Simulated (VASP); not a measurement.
NaI (rock salt), at 0.96 of the tabulated volume:

```
NaI
1.0
    0.00000     3.19128     3.19128
    3.19128     0.00000     3.19128
    3.19128     3.19128     0.00000
Na I
1 1
Cartesian
  0.00000   0.00000   0.00000
  3.19128   3.19128   3.19128
```

The lowest empty band near Γ, direction [111], from mBJ (TB09) with spin-orbit coupling in VASP (PAW); its two spin partners are averaged. The gap over the points computed is 5.27 eV, and the next band on that side lies 3.08 eV away at the edge.

Numerical set-up: 400 eV cut-off, 8×8×8 Γ-centred mesh, Gaussian smearing of 0.050 eV, potentials Na_pv I.

| distance from the edge in k (1/Å) | distance in energy (meV) |
|---|---|
| 0.018 | 3.6 |
| 0.025 | 7.0 |
| 0.035 | 13.7 |
| 0.050 | 27.8 |
| 0.070 | 54.1 |

Fit a parabola, E = ħ²k²/2m* (ħ²/2m0 = 3.810 eV Å²), and predict the row at 0.095 1/Å. On which side of it will the computed level lie?

The electron mass is m* = 0.344 m0, and so 99.9 meV. The run gave 98.2 meV, -1.7 meV from the fit: the band rises more slowly than a parabola away from the edge.

Left out are points under 3 meV from the edge, since the levels carry 0.1 meV, and points farther than half the way to the next band.

The compound is NaI in the rock salt structure. The cell was not relaxed at this level.
